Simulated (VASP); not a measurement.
Given:

```
Ti
1.0
    1.44487    -2.50259     0.00000
    1.44487     2.50259     0.00000
    0.00000     0.00000     4.58500
Ti
2
Direct
  0.33333   0.66667   0.25000
  0.66667   0.33333   0.75000
```

Level of theory: PBEsol GGA, VASP's PBE PAW potentials (set 64) (plane waves; VASP). Settings: 480 eV cut-off, 18×18×10 Γ-centred mesh, first-order Methfessel-Paxton smearing of 0.10 eV, potentials Ti_sv.

Each row applies one change to this cell, which was relaxed at other settings and keeps the small stress of the first row; at a fixed cut-off the stress holds a Pulay part, so it need not integrate to ΔE exactly. Stress is in GPa, positive when the cell is compressed.

```json
[
 {"change": "none", "ΔE (meV/atom)": "0.0", "σxx": "0.67", "σyy": "0.67", "σzz": "0.43", "largest shear component, with its sign (GPa)": "0.00", "largest force (eV/Å)": "0.000"},
 {"change": "atom 2 (Ti) moved by 0.020 Å along x", "ΔE (meV/atom)": "0.2", "σxx": "0.67", "σyy": "0.66", "σzz": "0.43", "largest shear component, with its sign (GPa)": "-0.25", "largest force (eV/Å)": "0.030"},
 {"change": "atom 2 (Ti) moved by -0.020 Å along x", "ΔE (meV/atom)": "0.2", "σxx": "0.67", "σyy": "0.66", "σzz": "0.43", "largest shear component, with its sign (GPa)": "0.25", "largest force (eV/Å)": "0.030"},
 {"change": "atom 2 (Ti) moved by 0.040 Å along x", "ΔE (meV/atom)": "0.6", "σxx": "0.67", "σyy": "0.65", "σzz": "0.43", "largest shear component, with its sign (GPa)": "-0.51", "largest force (eV/Å)": "0.060"},
 {"change": "atom 2 (Ti) moved by -0.040 Å along x", "ΔE (meV/atom)": "0.6", "σxx": "0.67", "σyy": "0.65", "σzz": "0.43", "largest shear component, with its sign (GPa)": "0.51", "largest force (eV/Å)": "0.060"},
 {"change": "atom 2 (Ti) moved by 0.070 Å along x", "ΔE (meV/atom)": "1.9", "σxx": "0.66", "σyy": "0.60", "σzz": "0.44", "largest shear component, with its sign (GPa)": "-0.88", "largest force (eV/Å)": "0.104"},
 {"change": "atom 2 (Ti) moved by -0.070 Å along x", "ΔE (meV/atom)": "1.9", "σxx": "0.66", "σyy": "0.60", "σzz": "0.44", "largest shear component, with its sign (GPa)": "0.88", "largest force (eV/Å)": "0.104"},
 {"change": "atom 2 (Ti) moved by 0.100 Å along x", "ΔE (meV/atom)": "3.8", "σxx": "0.65", "σyy": "0.52", "σzz": "0.46", "largest shear component, with its sign (GPa)": "-1.24", "largest force (eV/Å)": "0.148"},
 {"change": "atom 2 (Ti) moved by -0.100 Å along x", "ΔE (meV/atom)": "3.8", "σxx": "0.65", "σyy": "0.52", "σzz": "0.46", "largest shear component, with its sign (GPa)": "1.24", "largest force (eV/Å)": "0.148"},
 {"change": "atom 2 (Ti) moved by 0.140 Å along x", "ΔE (meV/atom)": "7.4", "σxx": "0.62", "σyy": "0.35", "σzz": "0.50", "largest shear component, with its sign (GPa)": "-1.69", "largest force (eV/Å)": "0.202"},
 {"change": "atom 2 (Ti) moved by -0.140 Å along x", "ΔE (meV/atom)": "7.4", "σxx": "0.62", "σyy": "0.35", "σzz": "0.50", "largest shear component, with its sign (GPa)": "1.69", "largest force (eV/Å)": "0.202"},
 {"change": "atom 2 (Ti) moved by 0.180 Å along x", "ΔE (meV/atom)": "12.0", "σxx": "0.56", "σyy": "0.13", "σzz": "0.56", "largest shear component, with its sign (GPa)": "-2.11", "largest force (eV/Å)": "0.250"},
 {"change": "atom 2 (Ti) moved by -0.180 Å along x", "ΔE (meV/atom)": "12.0", "σxx": "0.56", "σyy": "0.13", "σzz": "0.56", "largest shear component, with its sign (GPa)": "2.11", "largest force (eV/Å)": "0.250"}
]
```

Failed runs are left out, and for metals the shear rows, which the mesh's noise covers.

The compound is Ti in the hcp structure.
